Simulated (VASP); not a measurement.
Level of theory: r2SCAN meta-GGA, VASP's PBE PAW potentials (set 64) (plane waves; VASP).

VASP ran on this input.

INCAR:
```
! general
SYSTEM =MnAl2O4
PREC   =Accurate
ENCUT  =520
LREAL  =Auto
LASPH  =.TRUE.

! electronic loop
EDIFF  =1E-7
NELM   =100
ALGO   =Normal
LMAXMIX=4
LMIXTAU=.TRUE.

! smearing
ISMEAR =-5

! functional
METAGGA=R2SCAN

! spin
ISPIN  =2

! ions
ISIF   =2

! output
LWAVE  =.FALSE.
LCHARG =.FALSE.
LORBIT =11
NEDOS  =601

! other
LEFG   =.TRUE.
```

**POSCAR**
```
MnAl2O4
1
    0.0000000000     4.0954057142     4.0954057142
    4.0954057142     0.0000000000     4.0954057142
    4.0954057142     4.0954057142     0.0000000000
Mn Al O
2 4 8
Direct
  0.7500000000   0.7500000000   0.7500000000
  0.5000000000   0.5000000000   0.5000000000
  0.1250000000   0.1250000000   0.6250000000
  0.1250000000   0.6250000000   0.1250000000
  0.1250000000   0.1250000000   0.1250000000
  0.6250000000   0.1250000000   0.1250000000
  0.8913792113   0.8913792113   0.8913792113
  0.9241376340   0.3586207887   0.3586207887
  0.8913792113   0.8913792113   0.3258623660
  0.3586207887   0.9241376340   0.3586207887
  0.3258623660   0.8913792113   0.8913792113
  0.3586207887   0.3586207887   0.3586207887
  0.8913792113   0.3258623660   0.8913792113
  0.3586207887   0.3586207887   0.9241376340
```

File KPOINTS:
```
Automatic mesh
0
Gamma
5 5 5
0 0 0
```

KPOINTS_OPT:
```
k-points along high-symmetry lines
10
Line-mode
Reciprocal
  0.000000   0.000000   0.000000 ! GAMMA
  0.500000   0.000000   0.500000 ! X

  0.500000   0.000000   0.500000 ! X
  0.625000   0.250000   0.625000 ! U

  0.375000   0.375000   0.750000 ! K
  0.000000   0.000000   0.000000 ! GAMMA

  0.000000   0.000000   0.000000 ! GAMMA
  0.500000   0.500000   0.500000 ! L

  0.500000   0.500000   0.500000 ! L
  0.500000   0.250000   0.750000 ! W

  0.500000   0.250000   0.750000 ! W
  0.500000   0.000000   0.500000 ! X
```

POTCAR, in this order: Mn_pv Al O (PBE.64 set). Program: vasp_std. The INCAR's line for the spin-polarised start is left out here.

The resulting files:

File OUTCAR:
```
 ion  position               nearest neighbor table
   1  0.750  0.750  0.750-   7 2.01   9 2.01  11 2.01  13 2.01
   2  0.500  0.500  0.500-  12 2.01  10 2.01   8 2.01  14 2.01
   3  0.125  0.125  0.625-   8 1.92  10 1.92  11 1.92  13 1.92  12 1.92   7 1.92   5 2.90   4 2.90
                             5 2.90   6 2.90   4 2.90   6 2.90
   4  0.125  0.625  0.125-   8 1.92   9 1.92  11 1.92  14 1.92  12 1.92   7 1.92   5 2.90   3 2.90
                             3 2.90   5 2.90   6 2.90   6 2.90
   5  0.125  0.125  0.125-   8 1.92   9 1.92  10 1.92  11 1.92  13 1.92  14 1.92   3 2.90   4 2.90
                             6 2.90   3 2.90   4 2.90   6 2.90
   6  0.625  0.125  0.125-   9 1.92  10 1.92  13 1.92  14 1.92   7 1.92  12 1.92   5 2.90   3 2.90
                             4 2.90   3 2.90   4 2.90   5 2.90
   7  0.891  0.891  0.891-   3 1.92   4 1.92   6 1.92   1 2.01
   8  0.924  0.359  0.359-   3 1.92   4 1.92   5 1.92   2 2.01
   9  0.891  0.891  0.326-   4 1.92   6 1.92   5 1.92   1 2.01
  10  0.359  0.924  0.359-   3 1.92   6 1.92   5 1.92   2 2.01
  11  0.326  0.891  0.891-   3 1.92   4 1.92   5 1.92   1 2.01
  12  0.359  0.359  0.359-   3 1.92   4 1.92   6 1.92   2 2.01
  13  0.891  0.326  0.891-   3 1.92   6 1.92   5 1.92   1 2.01
  14  0.359  0.359  0.924-   4 1.92   6 1.92   5 1.92   2 2.01
  LATTYP: Found a face centered cubic cell.
 ALAT       =     8.1908114284
 Subroutine PRICEL returns:
 Original cell was already a primitive cell.
 Subroutine GETGRP returns: Found 48 space group operations
The static configuration has the point symmetry T_d .
 The point group associated with its full space group is O_h .
The dynamic configuration has the point symmetry T_d .
The overall configuration has the point symmetry T_d .
 Subroutine INISYM returns: Found 48 space group operations
 Subroutine IBZKPT returns following result:
 Found     10 irreducible k-points:

 Following reciprocal coordinates:
            Coordinates               Weight
  0.000000  0.000000  0.000000      1.000000
  0.200000  0.000000  0.000000      8.000000
  0.400000  0.000000  0.000000      8.000000
  0.200000  0.200000  0.000000      6.000000
  0.400000  0.200000  0.000000     24.000000
 -0.400000  0.200000  0.000000     24.000000
 -0.200000  0.200000  0.000000     12.000000
  0.400000  0.400000  0.000000      6.000000
 -0.400000  0.400000  0.000000     12.000000
 -0.400000  0.400000  0.200000     24.000000
   k-points           NKPTS =     10   k-points in BZ     NKDIM =     10   number of bands    NBANDS=     56
   number of dos      NEDOS =    601   number of ions     NIONS =     14
   total plane-waves  NPLWV = 110592
   dimension x,y,z NGX =    48 NGY =   48 NGZ =   48
   dimension x,y,z NGXF=    96 NGYF=   96 NGZF=   96
   ions per type =               2   4   8
   PREC   = accura    normal or accurate (medium, high low for compatibility)
   ISTART =      0    job   : 0-new  1-cont  2-samecut
   ICHARG =      2    charge: 1-file 2-atom 10-const
   ISPIN  =      2    spin polarized calculation?
   LNONCOLLINEAR =      F non collinear calculations
   LSORBIT =      F    spin-orbit coupling
   INIWAV =      1    electr: 0-lowe 1-rand  2-diag
   ENCUT  =  520.0 eV  38.22 Ry    6.18 a.u.  10.77 10.77 10.77*2*pi/ulx,y,z
   NELM   =    100;   NELMIN=  2; NELMDL= -5     # of ELM steps
   EDIFF  = 0.1E-06   stopping-criterion for ELM
   LREAL  =      T    real-space projection
   NLSPLINE    = F    spline interpolate recip. space projectors
   LMAXMIX     =    4 max onsite mixed and CHGCAR
   VOSKOWN=      0    Vosko Wilk Nusair interpolation
   EDIFFG = 0.1E-05   stopping-criterion for IOM
   NSW    =      0    number of steps for IOM
   NBLOCK =      1;   KBLOCK =      1    inner block; outer block
   IBRION =     -1    ionic relax: 0-MD 1-quasi-New 2-CG
   NFREE  =      0    steps in history (QN), initial steepest desc. (CG)
   ISIF   =      2    stress and relaxation
   ISYM   =      2    0-nonsym 1-usesym 2-fastsym
   TEIN   =    0.0    initial temperature
   TEBEG  =    0.0;   TEEND  =   0.0 temperature during run
   SMASS  =  -3.00    Nose mass-parameter (am)
   PSTRESS=    0.0 pullay stress
...
```

**OSZICAR**
```
       N       E                     dE             d eps       ncg     rms          rms(c)
DAV:   1     0.892882226169E+03    0.89288E+03   -0.45739E+04  2256   0.165E+03
DAV:   2    -0.827709391609E+02   -0.97565E+03   -0.92484E+03  2456   0.462E+02
DAV:   3    -0.180228883829E+03   -0.97458E+02   -0.96275E+02  2504   0.158E+02
DAV:   4    -0.182813595981E+03   -0.25847E+01   -0.25563E+01  2688   0.268E+01
DAV:   5    -0.182867921781E+03   -0.54326E-01   -0.53905E-01  2752   0.397E+00    0.280E+01
DAV:   6    -0.150037619059E+03    0.32830E+02   -0.64777E+01  2920   0.486E+01    0.258E+01
DAV:   7    -0.144273737978E+03    0.57639E+01   -0.85705E+00  2520   0.175E+01    0.169E+01
DAV:   8    -0.145791818717E+03   -0.15181E+01   -0.15728E+00  2480   0.845E+00    0.778E+00
DAV:   9    -0.145633832386E+03    0.15799E+00   -0.26474E-01  2472   0.307E+00    0.185E+00
DAV:  10    -0.145813821688E+03   -0.17999E+00   -0.17569E-01  2440   0.287E+00    0.112E+00
DAV:  11    -0.145824917627E+03   -0.11096E-01   -0.18133E-02  2504   0.111E+00    0.255E-01
DAV:  12    -0.145819622717E+03    0.52949E-02   -0.13759E-02  2464   0.711E-01    0.145E-01
DAV:  13    -0.145831728555E+03   -0.12106E-01   -0.53262E-03  2440   0.461E-01    0.710E-02
DAV:  14    -0.145831736053E+03   -0.74974E-05   -0.36176E-04  2552   0.109E-01    0.280E-02
DAV:  15    -0.145831815982E+03   -0.79929E-04   -0.38188E-05  2504   0.405E-02    0.129E-02
DAV:  16    -0.145831817106E+03   -0.11244E-05   -0.15998E-05  2504   0.292E-02    0.454E-03
DAV:  17    -0.145831821259E+03   -0.41527E-05   -0.17928E-06  2528   0.895E-03    0.152E-03
DAV:  18    -0.145831820113E+03    0.11463E-05   -0.14183E-07  1768   0.260E-03    0.107E-03
DAV:  19    -0.145831819454E+03    0.65857E-06   -0.12570E-07  1728   0.220E-03    0.531E-04
DAV:  20    -0.145831819841E+03   -0.38663E-06   -0.19046E-08  1560   0.973E-04    0.225E-04
DAV:  21    -0.145831819731E+03    0.10983E-06   -0.47138E-09  1512   0.348E-04    0.800E-05
DAV:  22    -0.145831819864E+03   -0.13282E-06   -0.11832E-09  1488   0.201E-04    0.494E-05
DAV:  23    -0.145831819829E+03    0.34864E-07   -0.19481E-10  1472   0.911E-05
   1 F= -.14583182E+03 E0= -.14583182E+03  d E =0.000000E+00  mag=    10.0000
       N       E                     dE             ncg
       N       E                     dE             ncg
       N       E                     dE             ncg
       N       E                     dE             ncg
       N       E                     dE             ncg
       N       E                     dE             ncg
```

File OUTCAR:
```
------------------------ aborting loop because EDIFF is reached ----------------------------------------
  FORCE on cell =-STRESS in cart. coord.  units (eV):
  Direction    XX          YY          ZZ          XY          YZ          ZX
  --------------------------------------------------------------------------------------
  Total        0.2316011      0.2316011      0.2316011      0.0000000     -0.0000000     -0.0000000
  in kB        2.7010364      2.7010364      2.7010364      0.0000000     -0.0000000     -0.0000000
  external PRESSURE =       2.7010364 kB  Pullay stress =       0.0000000 kB
  volume of cell :      137.38
      direct lattice vectors                 reciprocal lattice vectors
     0.000000000  4.095405714  4.095405714    -0.122088026  0.122088026  0.122088026
     4.095405714  0.000000000  4.095405714     0.122088026 -0.122088026  0.122088026
     4.095405714  4.095405714  0.000000000     0.122088026  0.122088026 -0.122088026
 POSITION                                       TOTAL-FORCE (eV/Angst)
 -----------------------------------------------------------------------------------
      6.14311      6.14311      6.14311         0.000000     -0.000000      0.000000
      4.09541      4.09541      4.09541         0.000000     -0.000000     -0.000000
      3.07155      3.07155      1.02385         0.000000     -0.000000     -0.000000
      3.07155      1.02385      3.07155         0.000000     -0.000000     -0.000000
      1.02385      1.02385      1.02385         0.000000     -0.000000      0.000000
      1.02385      3.07155      3.07155         0.000000     -0.000000      0.000000
      7.30112      7.30112      7.30112         0.004785      0.004785      0.004785
      2.93740      5.25342      5.25342        -0.004785      0.004785      0.004785
      4.98510      4.98510      7.30112        -0.004785     -0.004785      0.004785
      5.25342      2.93740      5.25342         0.004785     -0.004785      0.004785
      7.30112      4.98510      4.98510         0.004785     -0.004785     -0.004785
      2.93740      2.93740      2.93740        -0.004785     -0.004785     -0.004785
      4.98510      7.30112      4.98510        -0.004785      0.004785     -0.004785
      5.25342      5.25342      2.93740         0.004785      0.004785     -0.004785
 -----------------------------------------------------------------------------------
    total drift:                                0.000000      0.000000      0.000000
  FREE ENERGIE OF THE ION-ELECTRON SYSTEM (eV)
  ---------------------------------------------------
  free  energy   TOTEN  =      -145.8318198287 eV

  energy  without entropy=     -145.8318198287  energy(sigma->0) =     -145.83181983

 total charge

# of ion       s       p       d       tot
------------------------------------------
    1        0.254   6.247   4.973  11.474
    2        0.254   6.247   4.973  11.474
    3        0.300   0.390   0.000   0.689
    4        0.300   0.390   0.000   0.689
    5        0.300   0.390   0.000   0.689
    6        0.300   0.390   0.000   0.689
    7        1.553   3.628   0.000   5.181
    8        1.553   3.628   0.000   5.181
    9        1.553   3.628   0.000   5.181
   10        1.553   3.628   0.000   5.181
   11        1.553   3.628   0.000   5.181
   12        1.553   3.628   0.000   5.181
   13        1.553   3.628   0.000   5.181
   14        1.553   3.628   0.000   5.181
--------------------------------------------------
tot         14.132  43.075   9.946  67.152

 magnetization (x)

# of ion       s       p       d       tot
------------------------------------------
    1        0.022   0.063   4.375   4.459
    2        0.022   0.063   4.375   4.459
    3        0.004   0.004   0.000   0.009
    4        0.004   0.004   0.000   0.009
    5        0.004   0.004   0.000   0.009
    6        0.004   0.004   0.000   0.009
    7        0.004   0.043   0.000   0.047
    8        0.004   0.043   0.000   0.047
    9        0.004   0.043   0.000   0.047
   10        0.004   0.043   0.000   0.047
   11        0.004   0.043   0.000   0.047
   12        0.004   0.043   0.000   0.047
   13        0.004   0.043   0.000   0.047
   14        0.004   0.043   0.000   0.047
--------------------------------------------------
tot          0.093   0.483   8.750   9.326

 Electric field gradients after diagonalization (V/A^2)
 (convention: |V_zz| > |V_xx| > |V_yy|)
----------------------------------------------------------------------
 ion       V_xx      V_yy      V_zz     asymmetry (V_yy - V_xx)/ V_zz
----------------------------------------------------------------------
   1       0.003     0.003    -0.006       0.000
   2       0.003     0.003    -0.006       0.000
   3       6.498     6.498   -12.996       0.000
   4       6.498     6.498   -12.996       0.000
   5       6.498     6.498   -12.996       0.000
   6       6.498     6.498   -12.996       0.000
   7       5.574     5.574   -11.148       0.000
   8       5.572     5.571   -11.143       0.000
   9       5.572     5.571   -11.143       0.000
  10       5.572     5.571   -11.143       0.000
  11       5.572     5.571   -11.143       0.000
  12       5.574     5.574   -11.148       0.000
  13       5.572     5.571   -11.143       0.000
  14       5.572     5.571   -11.143       0.000
```
(Selected blocks of OUTCAR.)

The run has a spin-polarised start. Other spin orders were not tried in this run.

The structure comes from a computed database's MnAl2O4 entry (Fd-3m); how it stands against other phases isn't given here. It was relaxed first.
